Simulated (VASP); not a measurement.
Given:

```cif
data_Li2O
_chemical_formula_sum 'Li2 O1'
_space_group_name_H-M_alt 'P 1'
_space_group_IT_number 1
_cell_length_a 3.24017
_cell_length_b 3.24017
_cell_length_c 3.24017
_cell_angle_alpha 60.000
_cell_angle_beta 60.000
_cell_angle_gamma 60.000
loop_
_space_group_symop_operation_xyz
  'x, y, z'
loop_
_atom_site_label
_atom_site_type_symbol
_atom_site_fract_x
_atom_site_fract_y
_atom_site_fract_z
_atom_site_occupancy
Li1 Li 0.25000 0.25000 0.25000 1
Li2 Li 0.75000 0.75000 0.75000 1
O1 O 0.00000 0.00000 0.00000 1
```

Level of theory: r2SCAN meta-GGA, VASP's PBE PAW potentials (set 64) (plane waves; VASP). Settings: 600 eV cut-off, 8×8×8 Γ-centred mesh, Gaussian smearing of 0.050 eV, potentials Li_sv O.

Each relaxation starts from this cell; other phases were not tried. The cell has its PBE geometry and was not relaxed with r2SCAN, which gives a pressure of -0.76 GPa there, so a small part of each shrinkage comes from the change of functional. The cell above is primitive; relaxed cells are given in the conventional cubic setting.

Q: The cell is relaxed at 15 GPa. What happens?

A: The volume per atom goes from 8.02 to 7.04 Å³ (-12.2 %), and the conventional cell becomes a = b = c = 4.3871 Å, α = β = γ = 90.00°, space group Fm-3m. The gap on the mesh goes from 5.72 to 5.98 eV.

Q: The cell is relaxed at 20 GPa. What happens?

A: The volume per atom goes from 8.02 to 6.81 Å³ (-15.1 %), and the conventional cell becomes a = b = c = 4.3388 Å, α = β = γ = 90.00°, space group Fm-3m. The gap on the mesh goes from 5.72 to 6.04 eV.

Failed runs are left out, and for metals the shear rows, which the mesh's noise covers.

The compound is Li2O in the antifluorite structure.
